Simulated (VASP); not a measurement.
Ti2Sn, 6 atoms in the cell. Symmetry: P6_3/mmc, No. 194, hexagonal system. Conventional cell: a = 4.650 Å, b = 4.650 Å, c = 5.700 Å, α = 90.00°, β = 90.00°, γ = 120.00°. Around Ti (site symmetry -3m) lie 8 Ti at 2.85 to 3.04 Å and 6 Sn at 3.04 Å. Ti (site symmetry -6m2) is surrounded by 5 Sn at 2.68 to 2.85 Å and 6 Ti at 3.04 Å. Around Sn (site symmetry -6m2) lie 11 Ti at 2.68 to 3.04 Å. The cell was built by a generator and needn't be a form met in nature.

- Program: VASP 6.6.1
- Task: relaxation of cell and atoms
- Functional: PBE
- Potentials or basis: VASP PAW PBE potentials, release 64 (Ti_sv, Sn_d)
- Cutoff: 520 eV
- k mesh: 4 × 4 × 3
- Occupations: gaussian, width 0.15 eV
- Spin: no spin polarisation
- Further INCAR settings: PREC = Normal; ALGO = Fast; EDIFF = 0.0001; IBRION = 2; EDIFFG = -0.08; NSW = 24; ISIF = 3

Potentials or basis: VASP PAW PBE potentials, release 64 (Ti_sv, Sn_d).

The run is started by

```console
$ cat potpaw_PBE.64/Ti_sv/POTCAR potpaw_PBE.64/Sn_d/POTCAR > POTCAR
$ mpirun -np 2 vasp_std > vasp.out
```

Hardware: 2 MPI ranks on Intel(R) Xeon(R) Platinum 8488C (Sapphire Rapids), on a shared host.

**Question.** Estimate the wall time of this run.

**Answer.** Run time: 79 s on 2 MPI ranks on Intel(R) Xeon(R) Platinum 8488C (Sapphire Rapids) (shared host), peak memory 0.18 GiB a rank. Counts: scf iterations 94, k points 8, ion steps 4.
